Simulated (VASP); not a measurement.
# KHg (I4/mmm) in VASP: further runs

KHg is run at these levels: PBE; tasks: single point.

Everything below comes from runs of VASP 6.6.1. Logs are shortened: lines on timing, memory, paths and dates and some standing lists are left out, and cuts for length are marked.

### 1 The cell of the first run

The typed cell holds 2 atoms: a = 5.059 Å, b = 5.059 Å, c = 5.059 Å, α = 119.97°, β = 119.97°, γ = 90.05°.

The cell was generated, and may not be a known phase.

### 2 Single point, PBE

INCAR reads:

```
  PREC = Accurate
  ENCUT = 520
  EDIFF = 1E-6
  ISMEAR = 0
  SIGMA = 0.1
  LREAL = False
  LASPH = True
  NELM = 100
  ALGO = Normal
  ISIF = 2
  LWAVE = False
  LCHARG = False
  GGA = PE
  NBANDS = 18
```

KPOINTS reads:

```
regular mesh
0
Gamma
  16 16 16
```

POSCAR reads:

```
KHg
1.0
   -2.5305065531      2.5305065531      3.5753465135
    2.5305065531     -2.5305065531      3.5753465135
    2.5305065531      2.5305065531     -3.5753465135
K Hg
1 1
Direct
    0.0000000000      0.0000000000      0.0000000000
    0.5000000000      0.5000000000      0.0000000000
```

Potentials or basis: VASP PAW PBE potentials, release 64 (K_sv, Hg).

The run is started by

```bash
cat potpaw_PBE.64/K_sv/POTCAR potpaw_PBE.64/Hg/POTCAR > POTCAR
mpirun -np 1 vasp_std > vasp.out
```

OUTCAR:

```text
PREC = Accurate
   ENCUT = 520
   EDIFF = 1E-6
   ISMEAR = 0
   LREAL = False
   LASPH = True
   NELM = 100
   ISIF = 2
   GGA = PE

 ion  position               nearest neighbor table
   1  0.000  0.000  0.000-   2 3.58   2 3.58   2 3.58   2 3.58   2 3.58   2 3.58
   2  0.500  0.500  0.000-   1 3.58   1 3.58   1 3.58   1 3.58   1 3.58   1 3.58

  LATTYP: Found a body centered tetragonal cell.
 ALAT       =     5.0610131062
 C/A-ratio  =     1.4128975517

  Lattice vectors:

 A1 = (  -2.5305065531,   2.5305065531,   3.5753465135)
 A2 = (   2.5305065531,  -2.5305065531,   3.5753465135)
 A3 = (   2.5305065531,   2.5305065531,  -3.5753465135)

Analysis of symmetry for initial positions (statically):
=====================================================================
 Subroutine PRICEL returns:
 Original cell was already a primitive cell.

 Routine SETGRP: Setting up the symmetry group for a
 body centered tetragonal supercell.

 Subroutine GETGRP returns: Found 16 space group operations
 (whereof 16 operations were pure point group operations)
 out of a pool of 16 trial point group operations.

The static configuration has the point symmetry D_4h.

Analysis of symmetry for dynamics (positions and initial velocities):
=====================================================================
 Subroutine PRICEL returns:
 Original cell was already a primitive cell.

 Routine SETGRP: Setting up the symmetry group for a
 body centered tetragonal supercell.

 Subroutine GETGRP returns: Found 16 space group operations
 (whereof 16 operations were pure point group operations)
 out of a pool of 16 trial point group operations.

The dynamic configuration has the point symmetry D_4h.

 Subroutine INISYM returns: Found 16 space group operations
 (whereof 16 operations are pure point group operations),
 and found     1 'primitive' translations

----------------------------------------------------------------------------------------

                                     Primitive cell

  volume of cell :      91.5784

  direct lattice vectors                    reciprocal lattice vectors
    -2.530506553  2.530506553  3.575346513     0.000000000  0.197588898  0.139846585
     2.530506553 -2.530506553  3.575346513     0.197588898  0.000000000  0.139846585
     2.530506553  2.530506553 -3.575346513     0.197588898  0.197588898  0.000000000

  length of vectors
     5.058658866  5.058658866  5.058658866     0.242071146  0.242071146  0.279432899

  position of ions in fractional coordinates (direct lattice)
     0.000000000  0.000000000  0.000000000
     0.500000000  0.500000000  0.000000000

  ion indices of the primitive-cell ions
   primitive index   ion index
                 1           1
                 2           2

----------------------------------------------------------------------------------------

 KPOINTS: regular mesh

Automatic generation of k-mesh.
 Grid dimensions read from file:
 generate k-points for:   16   16   16

 Generating k-lattice:

  Cartesian coordinates                     Fractional coordinates (reciprocal lattice)
     0.000000000  0.012349306  0.008740412     0.062500000 -0.000000000  0.000000000
     0.012349306  0.000000000  0.008740412    -0.000000000  0.062500000  0.000000000
     0.012349306  0.012349306  0.000000000     0.000000000  0.000000000  0.062500000

  Length of vectors
     0.015129447  0.015129447  0.017464556

  Shift w.r.t. Gamma in fractional coordinates (k-lattice)
     0.000000000  0.000000000  0.000000000

 Subroutine IBZKPT returns following result:
 ===========================================

 Found    349 irreducible k-points:

 Following reciprocal coordinates:
            Coordinates               Weight
  0.000000  0.000000  0.000000      1.000000
  0.062500 -0.000000  0.000000      8.000000
  0.125000 -0.000000  0.000000      8.000000
  0.187500 -0.000000  0.000000      8.000000
  0.250000 -0.000000  0.000000      8.000000
  0.312500 -0.000000  0.000000      8.000000
[... 16 lines left out ...]
 -0.125000  0.062500 -0.000000     16.000000
 -0.062500  0.062500  0.000000      4.000000
 [... further k-points ...]
   k-points           NKPTS =    349   k-points in BZ     NKDIM =    349   number of bands    NBANDS=     18
   number of dos      NEDOS =    301   number of ions     NIONS =      2
   total plane-waves  NPLWV =  64000
   dimension x,y,z NGX =    40 NGY =   40 NGZ =   40
   dimension x,y,z NGXF=    80 NGYF=   80 NGZF=   80
   ions per type =               1   1
   NGX,Y,Z   is equivalent  to a cutoff of  13.15, 13.15, 13.15 a.u.
   NGXF,Y,Z  is equivalent  to a cutoff of  26.29, 26.29, 26.29 a.u.
 SYSTEM =  unknown system
   PREC   = accura    normal or accurate (medium, high low for compatibility)
   ISTART =      0    job   : 0-new  1-cont  2-samecut
   ICHARG =      2    charge: 1-file 2-atom 10-const
   ISPIN  =      1    spin polarized calculation?
   LNONCOLLINEAR =      F non collinear calculations
   LSORBIT =      F    spin-orbit coupling
   LASPH  =      T    aspherical Exc in radial PAW
   ENCUT  =  520.0 eV  38.22 Ry    6.18 a.u.   9.41  9.41  9.41*2*pi/ulx,y,z
   NELM   =    100;   NELMIN=  2; NELMDL= -5     # of ELM steps
   EDIFF  = 0.1E-05   stopping-criterion for ELM
   LREAL  =      F    real-space projection
   EDIFFG = 0.1E-04   stopping-criterion for IOM
   NSW    =      0    number of steps for IOM
   IBRION =     -1    ionic relax: 0-MD 1-quasi-New 2-CG
   NFREE  =      0    steps in history (QN), initial steepest desc. (CG)
   ISIF   =      2    stress and relaxation
   ISYM   =      2    0-nonsym 1-usesym 2-fastsym
   POTIM  = 0.5000    time-step for ionic-motion
   TEBEG  =    0.0;   TEEND  =   0.0 temperature during run
   PSTRESS=    0.0 pullay stress
   NELECT =      21.0000    total number of electrons
   NUPDOWN=      -1.0000    fix difference up-down
   EMIN   =  10.00;   EMAX   =-10.00  energy-range for DOS
   EFERMI =   0.00;   METHOD = LEGACY
   ISMEAR =     0;   SIGMA  =   0.10  broadening in eV -4-tet -1-fermi 0-gaus
   EFERMI_NEDOS =   21; number of points for ismear=-14 and -15
   IALGO  =     38    algorithm
   IMIX   =      4    mixing-type and parameters
     AMIX     =   0.40;   BMIX     =  1.00
     AMIX_MAG =   1.60;   BMIX_MAG =  1.00
  volume/ion in A,a.u.               =      45.79       309.00
  Fermi-wavevector in a.u.,A,eV,Ry     =   1.002037  1.893575 13.661301  1.004077
  Thomas-Fermi vector in A             =   2.134498
   LORBIT       =      0    0 simple, 1 ext, 2 COOP (PROOUT), +10 PAW based schemes
   GGA     = PE    functional components
   LHFCALC =     F    Hartree Fock is set to
   AEXX    =    0.0000 exact exchange contribution
   IVDW    =     0    specifies the selected vdW correction
   LEPSILON=     F    determine dielectric tensor
   LRPA    =     F    only Hartree local field effects (RPA)
 non-spin polarized calculation
 Gauss-broadening in eV      SIGMA  =   0.10
  energy-cutoff  :      520.00
  volume of cell :       91.58
 maximum number of plane-waves:      2493
 NGX is ok and might be reduce to    40
   NGX = 19   NGY = 19   NGZ = 19

 number of electron      21.0000001 magnetization

 Free energy of the ion-electron system (eV)
  ---------------------------------------------------
  ext. energy  EPLUGINS =         0.00000000
  ---------------------------------------------------
  free energy    TOTEN  =        -1.49237241 eV

  energy without entropy =       -1.47654962  energy(sigma->0) =       -1.48446102

 E-fermi :   0.5019     XC(G=0):  -7.1687

 val. band max:        0.5009743413   @ k =   0.2500   0.2500   0.0000
 cond. band min:       0.5031550211   @ k =  -0.2500   0.2500   0.2500
 fundamental gap:      0.0021806798
 Fermi energy:         0.5019103430

 k-point     1 :       0.0000    0.0000    0.0000
  band No.  band energies     occupation
      1     -30.9960      2.00000
      2     -14.4811      2.00000
      3     -14.4808      2.00000
      4     -14.4808      2.00000
      5      -6.7248      2.00000
      6      -6.7240      2.00000
[... 10 lines left out ...]
     17       4.9342      0.00000
     18       6.0832      0.00000

 k-point     2 :       0.0625   -0.0000    0.0000
  band No.  band energies     occupation
      1     -30.9959      2.00000
      2     -14.4827      2.00000
      3     -14.4814      2.00000
      4     -14.4812      2.00000
      5      -6.7234      2.00000
      6      -6.7227      2.00000
[... 10 lines left out ...]
     17       5.5087      0.00000
     18       6.2107      0.00000

 k-point     3 :       0.1250   -0.0000    0.0000
  band No.  band energies     occupation
      1     -30.9958      2.00000
      2     -14.4875      2.00000
      3     -14.4824      2.00000
      4     -14.4822      2.00000
      5      -6.7197      2.00000
      6      -6.7190      2.00000
[... 10 lines left out ...]
     17       6.2893      0.00000
     18       6.5364      0.00000

 k-point     4 :       0.1875   -0.0000    0.0000
  band No.  band energies     occupation
      1     -30.9955      2.00000
      2     -14.4948      2.00000
      3     -14.4839      2.00000
      4     -14.4837      2.00000
      5      -6.7147      2.00000
      6      -6.7140      2.00000
[... 375 lines left out ...]
      4     -14.4835      2.00000
      5      -6.7175      2.00000
      6      -6.7135      2.00000
[... 10 lines left out ...]
     17       6.5132      0.00000
     18       6.6355      0.00000

 k-point    23 :      -0.1250    0.0625   -0.0000
  band No.  band energies     occupation
      1     -30.9958      2.00000
      2     -14.4866      2.00000
      3     -14.4825      2.00000
      4     -14.4822      2.00000
      5      -6.7215      2.00000
      6      -6.7183      2.00000
[... 10 lines left out ...]
     17       5.9254      0.00000
     18       6.2676      0.00000

 k-point    24 :      -0.0625    0.0625    0.0000
  band No.  band energies     occupation
      1     -30.9959      2.00000
      2     -14.4829      2.00000
      3     -14.4817      2.00000
      4     -14.4814      2.00000
      5      -6.7237      2.00000
      6      -6.7217      2.00000
[... 10 lines left out ...]
     17       5.3343      0.00000
     18       6.1054      0.00000

 [... further k-points ...]

------------------------ aborting loop because EDIFF is reached ----------------------------------------

  FORCE on cell =-STRESS in cart. coord.  units (eV):
  Direction    XX          YY          ZZ          XY          YZ          ZX
  --------------------------------------------------------------------------------------
  -------------------------------------------------------------------------------------
  Total       -0.0166362     -0.0166362     -0.0080936      0.0000000     -0.0000000      0.0000000
  in kB       -0.2910526     -0.2910526     -0.1415988      0.0000000     -0.0000000      0.0000000
  external PRESSURE =      -0.2412347 kB  Pullay stress =       0.0000000 kB

 VOLUME and BASIS-vectors are now :
 -----------------------------------------------------------------------------
  energy-cutoff  :      520.00
  volume of cell :       91.58
      direct lattice vectors                 reciprocal lattice vectors
    -2.530506553  2.530506553  3.575346513     0.000000000  0.197588898  0.139846585
     2.530506553 -2.530506553  3.575346513     0.197588898  0.000000000  0.139846585
     2.530506553  2.530506553 -3.575346513     0.197588898  0.197588898  0.000000000

 POSITION                                       TOTAL-FORCE (eV/Angst)
 -----------------------------------------------------------------------------------
      0.00000      0.00000      0.00000        -0.000000      0.000000     -0.000000
      0.00000      0.00000      3.57535         0.000000     -0.000000      0.000000
 -----------------------------------------------------------------------------------
    total drift:                               -0.000000     -0.000000      0.000000

  FREE ENERGIE OF THE ION-ELECTRON SYSTEM (eV)
  ---------------------------------------------------
  free  energy   TOTEN  =        -1.4923724121 eV

  energy  without entropy=       -1.4765496217  energy(sigma->0) =       -1.48446102
```

It took 9.8 min on 1 thread of Intel Xeon Platinum 8488C (Sapphire Rapids), shared host; peak memory 0.68 GiB.

What came out:

| Quantity | Value |
| --- | --- |
| Free energy | -1.4924 eV |
| Pressure | 0.0 GPa |
| Band gap on the k mesh | zero (an odd number of electrons rules out a gap without spin polarisation) |

Caveat: spin-orbit coupling is left out, which moves the levels of the heavy elements.

### 3 Single point, PBE

This run uses another cell than the first one, of 45.42 Å³/atom.

INCAR reads:

```
PREC = Accurate
ENCUT = 520
EDIFF = 1E-7
ISMEAR = 0
SIGMA = 0.1
LREAL = F
LASPH = T
NELM = 100
ALGO = Normal
ISIF = 2
LWAVE = F
LCHARG = F
GGA = PE
NBANDS = 18
```

KPOINTS reads:

```
Automatic mesh
0
Gamma
  6 6 6
```

POSCAR reads:

```
KHg
1.0
   -2.5302497487      2.5302497487      3.5471585935
    2.5302497487     -2.5302497487      3.5471585935
    2.5302497487      2.5302497487     -3.5471585935
K Hg
1 1
Direct
    0.0000000000      0.0000000000      0.0000000000
    0.5000000000      0.5000000000      0.0000000000
```

Potentials or basis: VASP PAW PBE potentials, release 64 (K_sv, Hg).

The run is started by

```bash
cat potpaw_PBE.64/K_sv/POTCAR potpaw_PBE.64/Hg/POTCAR > POTCAR
mpirun -np 1 vasp_std > vasp.out
```

It took 69 s on 1 thread of Intel Xeon Platinum 8488C (Sapphire Rapids), shared host; peak memory 0.25 GiB.

The run converged. Its results:

```yaml
Free_energy: -1.4905 eV
Pressure: 0.1 GPa
Band_gap_on_the_k_mesh: zero (an odd number of electrons rules out a gap without spin polarisation)
```

Stress tensor (GPa, compression positive):
```
0.00 0.00 0.00
0.00 0.00 0.00
0.00 0.00 0.16
```

Levels at points of the mesh, in eV from the Fermi level:
```
           k point  band 7  band 8  band 9  band 10  band 11  band 12  band 13  band 14
(0.00, 0.00, 0.00)   -7.20   -7.20   -7.19    -5.41     3.77     3.77     3.78     4.44
(0.50, 0.00, 0.00)   -7.19   -7.15   -7.15    -4.29    -0.86     2.10     2.12     4.40
(0.50, 0.50, 0.00)   -7.20   -7.14   -7.13    -4.25    -0.17     2.04     2.06     2.80
(0.50, 0.50, 0.50)   -7.20   -7.14   -7.14    -4.24    -0.14     2.01     2.01     2.77
```

Caveat: spin-orbit coupling is left out, which moves the levels of the heavy elements.

The gap in the log of VASP goes by the Fermi energy; the results here count the filled bands.